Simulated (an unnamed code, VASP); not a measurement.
# Cross-check of AlN between VASP and the unnamed code, part 2 of 2

Wanted: the spread between two codes on one cell, functional and k mesh. The cell is taken from a series of runs on this material, whose earlier steps may have relaxed, scaled, displaced or heated it; both programs get it as it stands.

VASP 6.6.1 and the unnamed code.

So far. Step 2 (VASP: single point, HSE06): The run ends at a pressure of -4.89 GPa, with forces up to 0.019 eV/Å.

### 3. The unnamed code: single point, HSE06

Level of this step: the unnamed code beside VASP: Kohn-Sham DFT, plane waves, HSE06 (unnamed code).

The unnamed code runs on its PAW soft_1 files.

The same cell, functional, mesh and smearing now go to the unnamed code.

The input, input.yaml:

```yaml
crystal:
  lattice:
    - [3.14461278, 0.0, 0.0]
    - [-1.57230639, 2.7233145525, 0.0]
    - [0.0, 0.0, 4.9525188172]
  atoms:
    - { symbol: Al, position: [0.3333333333, 0.6666666667, 0.0024575598] }
    - { symbol: Al, position: [0.6666666667, 0.3333333333, 0.5024575598] }
    - { symbol: "N", position: [0.6666666667, 0.3333333333, 0.1174804402] }
    - { symbol: "N", position: [0.3333333333, 0.6666666667, 0.6174804402] }
kpoints:
  mp_grid: { grid: [7, 7, 4] }
scf:
  occupations: { method: fermi_dirac, width: 0.02 }
hamiltonian:
  xc: hse06
  pseudopotentials: { kind: paw, paw: { folder: soft_1 } }
basis:
  ecutwfc: 600
output:
  forces: true
  stress: true
```

Run with:

```sh
dft run input.yaml --threads 8 --pin off --max-ram 18432MiB --backend cpu --events-out ev --progress --plain --runs-dir out
```

Numbers of over 12 decimals in the logs are rounded to 6 here.

What it wrote:

```text
Warning: output.stress: scf.convergence.dr2_threshold = 1e-7 eV (the SCF's general default) is looser than the 4e-10 eV advised for a printed stress (1e-10 eV for each atom of the cell: 4). What an SCF threshold leaves in a stress goes as its square root, and in the free energy as the threshold itself, and one threshold admits the most on a small cell: [figures from the program's tests cut] Set scf.convergence.dr2_threshold to 4e-10 eV or tighter. The threshold is an SCF's pass mark: one that does not reach it within its budget of iterations ends unconverged, or closes short of it on a stop that the run arms, and scf.convergence.dr2_threshold's page says what that costs each kind of run
Warning: output.stress: scf.exx.energy_threshold = 1e-6 eV is looser than the 4e-8 eV advised for a stress under a hybrid functional (1e-8 eV for each atom of the cell: 4). Every SCF of the exchange loop can meet its threshold on dr2 while the loop round them stops early: no threshold on dr2 bounds what that leaves in the stress. Set scf.exx.energy_threshold to 4e-8 eV or tighter. The threshold is the loop's pass mark: a loop that does not reach it within its budget of cycles ends unconverged, and scf.exx.energy_threshold's page has the law
Engine: dft, aarch64-unknown-linux-gnu
Pseudopotentials: kind: paw
Pseudopotential: Al, paw, valence charge 3, recommended cutoff 420 eV (normal), soft_1/Al.paw
Pseudopotential: N, paw, valence charge 5, recommended cutoff 420 eV (normal), soft_1/N.paw
Functional definition: HSE06
  parameter a = 0.25
  parameter omega = 0.11/bohr
  exchange = pbe_x - a*pbe_x_sr(omega) + a*exact_x_sr(omega)
  correlation = pbe_c
Crystal: 4 atoms, lattice volume = 42.412 Å³
Basis set: ecut = 600 eV, 1411 PW (Γ), exchange–correlation on 54×54×80 points (8 copies of the dense FFT grid, shifted against one another)
Bands: 12, of which v1, the nominal top of the filled ones, is band 8 counted from 1 (7 counted from 0)
Symmetry: 12 space group operations
Space group: P63mc (ITA 186), of the structure as read, at distance tolerance 3.5e-5 Å
k-points: 24 of 196 (time reversal used)
Non-local potential: Al, projectors of the file, l = 0: 2, l = 1: 2, l = 2: 1
Non-local potential: N, projectors of the file, l = 0: 2, l = 1: 2, l = 2: 1
PAW form: soft (Blöchl's): semilocal exchange-correlation on the pseudo side does not see the compensation charge
PAW frozen core: Al, regenerated for the run's functional, and the local potential with it (the file was generated under x = pbe(κ = 0.804, μ = 0.219515), c = pbe(β = 0.066725))
PAW frozen core: N, regenerated for the run's functional, and the local potential with it (the file was generated under x = pbe(κ = 0.804, μ = 0.219515), c = pbe(β = 0.066725))
PAW one-centre angular grid: Al, 110 points (default); XC on 64 Gauss nodes
PAW one-centre angular grid: N, 110 points (default); XC on 64 Gauss nodes
Initial density: superposition of atomic densities (chi_scale 0.1, normalization cell, long waves kept (reshape's long-wave potential 0.00 eV rms))
Initial wavefunctions: pseudopotential atomic-orbital guess
Functional: x = pbe(κ = 0.804, μ = 0.219515), c = pbe(β = 0.066725), warm-up for x = pbe(κ = 0.804, μ = 0.219515) + 0.25 (exact − pbe) at short range (hse, ω = 0.207870 Å⁻¹), c = pbe(β = 0.066725); HSE06 as pw.x's `hse` composes it (authors' and Libxc's form: `xc: wpbeh`)
SCF iter   1: F=—  HF=-1851.341351 eV  |F-HF|=—  |Δ(HF+E_count)|=         —  Δρ=1.37e-1  dr2=9.75e0  ethr=1.00e-1  ⟨swp⟩=4.5  Hψ=1045  notcnv=0
preconditioner: auto → none  [insulator: Δε(μ)=5.243 eV  Ē_g=14.129 eV  σ=0.020 eV  W_gap=1.00  n_scr=8 (ndim 8)  ℏωp=22.8 eV  f_vac=0.000  D(μ)=0.00/eV (n_scr^D=0)]
iter 2 solved again at ethr=2.85e-3 eV; its pass at ethr=6.10e-2 eV (dr2=4.56e-1 eV) is discarded
SCF iter   2: F=—  HF=-1848.591134 eV  |F-HF|=—  |Δ(HF+E_count)|=    2.75e0  Δρ=3.58e-2  dr2=4.13e-1  ethr=2.85e-3  ⟨swp⟩=4.3  Hψ=1441  notcnv=0  defer=15
eigensolver tolerance schedule: the retry pair's looser diagonalisation over-reported the residual by 0.11 of it (diagonalisation noise at 0.11 of the residual, at the tolerance the schedule requests for it); recorded, not acted on — ethr = c·dr2/N_el stays at c = 1.0e-1
SCF iter   3: F=—  HF=-1848.511242 eV  |F-HF|=—  |Δ(HF+E_count)|=   7.99e-2  Δρ=1.36e-2  dr2=4.62e-2  ethr=2.58e-3  ⟨swp⟩=2.2  Hψ=583  notcnv=0  defer=3
SCF iter   4: F=-1848.507648 eV  HF=-1848.507700 eV  |F-HF|=5.22e-5  |Δ(HF+E_count)|=   3.54e-3  Δρ=8.32e-4  dr2=1.79e-4  ethr=2.88e-4  ⟨swp⟩=3.3  Hψ=638  notcnv=0  defer=13
SCF 1 stopped early in 4 iterations: F = -1848.507648 eV  dr2 = 1.79e-4
  greatest PAW one-centre occupation: 0.788 electrons in one spin orbital (limit 2), on the N atom at site 3 (counted from 0), in its partial waves of l = 0
Initial density: handed on by an earlier stage of this run
Initial wavefunctions: those handed on with the density
Functional: x = pbe(κ = 0.804, μ = 0.219515) + 0.25 (exact − pbe) at short range (hse, ω = 0.207870 Å⁻¹), c = pbe(β = 0.066725); HSE06 as pw.x's `hse` composes it (authors' and Libxc's form: `xc: wpbeh`)
Exchange kernel: α = 0.2500, screened, ω = 0.2079 Å⁻¹, Wigner–Seitz truncation, v(0) = 1045.8448 eV·Å³, q-mesh 7×7×4, nearest image of the exchange supercell L = 19.81 Å, pair-density grid 18×18×30, without the augmentation charges, whose exchange is taken in its separable form by FFT convolution over the k-point mesh (sized by the pseudopotential files, 24×24×40 at the most), smooth part of the exact exchange by density-matrix convolution
Frozen-core exchange: fock
SCF iter   1: F=—  HF=-1849.422768 eV  |F-HF|=—  |Δ(HF+E_count)|=         —  Δρ=6.90e-3  dr2=9.11e-3  ethr=1.12e-5  ⟨swp⟩=6.5  Hψ=1325  notcnv=0
preconditioner: auto → none  [insulator: Δε(μ)=5.261 eV  Ē_g=14.994 eV  σ=0.020 eV  W_gap=1.00  n_scr=8 (ndim 8)  ℏωp=22.8 eV  f_vac=0.000  D(μ)=0.00/eV (n_scr^D=0)]
SCF iter   2: F=—  HF=-1849.419464 eV  |F-HF|=—  |Δ(HF+E_count)|=   3.30e-3  Δρ=8.10e-4  dr2=6.33e-4  ethr=1.12e-5  ⟨swp⟩=3.0  Hψ=771  notcnv=0
SCF iter   3: F=—  HF=-1849.424518 eV  |F-HF|=—  |Δ(HF+E_count)|=   5.05e-3  Δρ=6.11e-4  dr2=1.62e-4  ethr=6.22e-7  ⟨swp⟩=4.2  Hψ=1036  notcnv=0
SCF iter   4: F=—  HF=-1849.424475 eV  |F-HF|=—  |Δ(HF+E_count)|=   4.25e-5  Δρ=9.58e-5  dr2=1.15e-5  ethr=6.22e-7  ⟨swp⟩=2.2  Hψ=488  notcnv=0
SCF iter   5: F=-1849.424532 eV  HF=-1849.424533 eV  |F-HF|=1.39e-6  |Δ(HF+E_count)|=   5.77e-5  Δρ=5.94e-5  dr2=2.00e-6  ethr=2.18e-8  ⟨swp⟩=4.0  Hψ=859  notcnv=0
SCF 2 stopped early in 5 iterations: F = -1849.424532 eV  dr2 = 2.00e-6
  Residual-converged pass: ⟨swp⟩=3.0  Hψ=649  notcnv=0  max |occ|·‖R‖ = 6.1e-6 eV (tolerance 6.7e-6 eV)  dr2=2.00e-6  dr2_onsite=3.56e-8  max |Δocc| = 0.0e0
  greatest PAW one-centre occupation: 0.789 electrons in one spin orbital (limit 2), on the N atom at site 3 (counted from 0), in its partial waves of l = 0
hybrid outer 1: dexx = +5.899e-3 eV, tail = 7.74e-6 eV
Exchange kernel: α = 0.2500, screened, ω = 0.2079 Å⁻¹, Wigner–Seitz truncation, v(0) = 1045.8448 eV·Å³, q-mesh 7×7×4, nearest image of the exchange supercell L = 19.81 Å, pair-density grid 18×18×30, without the augmentation charges, whose exchange is taken in its separable form by FFT convolution over the k-point mesh (sized by the pseudopotential files, 24×24×40 at the most), smooth part of the exact exchange by density-matrix convolution
Frozen-core exchange: fock
SCF iter   1: F=—  HF=-1849.424512 eV  |F-HF|=—  |Δ(HF+E_count)|=         —  Δρ=3.07e-5  dr2=3.24e-7  ethr=2.42e-7  ⟨swp⟩=5.5  Hψ=776  notcnv=0
preconditioner: auto → none  [insulator: Δε(μ)=5.323 eV  Ē_g=15.013 eV  σ=0.020 eV  W_gap=1.00  n_scr=8 (ndim 8)  ℏωp=22.8 eV  f_vac=0.000  D(μ)=0.00/eV (n_scr^D=0)]
SCF iter   2: F=—  HF=-1849.424512 eV  |F-HF|=—  |Δ(HF+E_count)|=   2.36e-8  Δρ=8.17e-6  dr2=2.87e-8  ethr=1.67e-9  ⟨swp⟩=3.0  Hψ=623  notcnv=0
SCF iter   3: F=—  HF=-1849.424512 eV  |F-HF|=—  |Δ(HF+E_count)|=   9.27e-8  Δρ=6.55e-6  dr2=1.61e-8  ethr=1.04e-10  ⟨swp⟩=4.1  Hψ=819  notcnv=0  defer=5
SCF iter   4: F=-1849.424512 eV  HF=-1849.424512 eV  |F-HF|=1.11e-10  |Δ(HF+E_count)|=   5.60e-9  Δρ=6.48e-7  dr2=1.97e-10  ethr=9.66e-11  ⟨swp⟩=3.0  Hψ=646  notcnv=0
SCF 3 converged in 4 iterations: F = -1849.424512 eV  dr2 = 1.97e-10
  Residual-converged pass: ⟨swp⟩=3.0  Hψ=673  notcnv=0  max |occ|·‖R‖ = 5.9e-7 eV (tolerance 6.3e-7 eV)  dr2=2.42e-10  dr2_onsite=1.93e-11  max |Δocc| = 0.0e0
  greatest PAW one-centre occupation: 0.789 electrons in one spin orbital (limit 2), on the N atom at site 2 (counted from 0), in its partial waves of l = 0
hybrid outer 2: dexx = +1.010e-7 eV, tail = 1.08e-9 eV, Δε = 1.48e-3 eV (about 2.25e-5 eV left of the loop's levels), ΔF = 1.72e-4 eV/Å (tail 4.93e-5)
hybrid SCF converged: 2 outer / 9 inner (+4 warm-up), last move |dexx| = 1.01e-7 eV, tail = 1.08e-9 eV
Stability not checked: this state was not tested for a lower state beside it, because the functional holds exact exchange (a hybrid, or Hartree-Fock), whose exchange loop this test does not read (fock_operator; see scf.lower_state_search)
Free energy (F): -1849.424512 eV
Frozen-core exchange: fock
Harris-Foulkes:  -1849.424512 eV  (|F-HF|=1.11e-10)
Internal energy: -1849.424512 eV  (E = F + TS)
E sigma→0 (E₀):  -1849.424512 eV
Fermi energy:    8.842378 eV
--- Per-component energies (eV) ---
  E_band       = 5.876881
  E_kinetic    = 313.038633
  E_local      = -423.211597  (includes V_loc(G=0)·N_el)
  E_nonlocal   = 86.756646
  E_hartree    = 156.951464
  E_xc         = -160.556991
  E_vxc        = -171.988738  (∫ρ·V_xc dr)
  E_exx        = -35.741763  (= α·E_x^exact, valence–valence)
  E_paw        = -1197.753910  (= ΣΔE_a)
  E_vpaw       = -41.137163  (= ΣTr[D̂ρ^β])
  E_aug_tail   = 0.000038  (compensation charges beyond the density's cutoff)
  E_ewald      = -588.773045
  E_core_change = -0.133989  (= ΣΔE_core)
  E_smearing   = -0.000000  (= −TS)
  E_closure    = 0.000003  (closes the sum)
  Σ components = -1849.424512   (vs F -1849.424512, Δ=0.00e0)
--- Forces (eV/Å), atoms counted from 1 ---
  atom   1  Al     0.00000000     0.00000000    -0.01553702
  atom   2  Al     0.00000000    -0.00000000    -0.01553702
  atom   3  N      0.00000000     0.00000000     0.01553142
  atom   4  N     -0.00000000    -0.00000000     0.01553142
  max |Σ_I F_I| component: 1.12e-5 eV/Å
--- Stress (GPa, compression-positive) ---
       -6.344811       0.000000      -0.000000
        0.000000      -6.344811       0.000000
       -0.000000       0.000000      -1.686952
  P = ⅓ Tr σ = -4.7922 GPa (-47.922 kbar)
--- Band table (eV; the first three rows and the last of 24) ---
  k-point 0: bands = ["-10.4873", "-8.1969", "-0.2594", "5.0472", "5.0472", "5.8082", "5.8082", "6.1808", "11.5039", "13.9294"]
  k-point 1: bands = ["-10.2326", "-8.6539", "0.5994", "4.9168", "5.1524", "5.1524", "5.6904", "5.6904", "12.4923", "14.0853"]
  k-point 2: bands = ["-9.5345", "-9.5345", "2.6200", "2.6200", "5.4151", "5.4151", "5.4151", "5.4151", "13.8391", "13.8391"]
  k-point 23: bands = ["-7.9428", "-7.9428", "0.7395", "0.7395", "2.3758", "2.3758", "5.2330", "5.2330", "14.4460", "14.4460"]
  guard bands above this table: 2 of the run's 12 bands. The solve was not asked for them (output.publish_guard_bands: true or output.eigenvalues: true publishes all)
```

Together with a second run for the bands (not shown), it took 3.6 min on 8 threads of Arm Neoverse V1, shared host.

Reading the cycles: dr2 is the Hartree energy of the density residual (eV), the measure of convergence; HF is the Harris–Foulkes estimate of the energy, which meets the free energy F at convergence.

The run ends at a pressure of -4.79 GPa, with forces up to 0.016 eV/Å.

### 4. Differences

Known differences besides the potentials themselves: exact exchange at q = 0 is treated differently, which shows on coarse meshes; VASP keeps PBE cores, the unnamed code makes them for the functional; the cutoff is 600 eV in the unnamed code and 520 eV in VASP; VASP takes a coarser grid for exact exchange (PRECFOCK = Fast). Total energies have different zeros and are not compared.

The two programs side by side:

```tsv
quantity	unnamed code	VASP	difference
pressure (GPa)	-4.79	-4.89	+0.10
gap on the k mesh (eV)	5.323	5.314	+0.009
```

The largest component of a force difference here is 3 meV/Å. A gap on the mesh is an upper bound, since the band edges may lie between its points.

### 5. What came out

```
difference in gap on the k mesh (single point, HSE06) : 0.0093 eV
```

What this shows: The difference in gap on the k mesh is 0.0093 eV (single point, HSE06), within the 0.08 eV picked in this series as the mark of a large difference. Such differences can come from data sets, numerical settings and the points named under the comparisons, not from the functional's error against experiment.

[Lines on the potential files, build, host, timing and source positions are cut from VASP's logs without a mark.]

[Logs are printed without paths, hosts, clocks, repeated set-up lines and the standing remarks that a program may print on its own settings, such as how far it seeks lower states.]

[Hosts, paths, dates, database ids (printed as entryN), source tags and the programs' standing remarks are cut or masked in the printed files.]

[VASP runs that did not converge can be left out without a line of their own.]
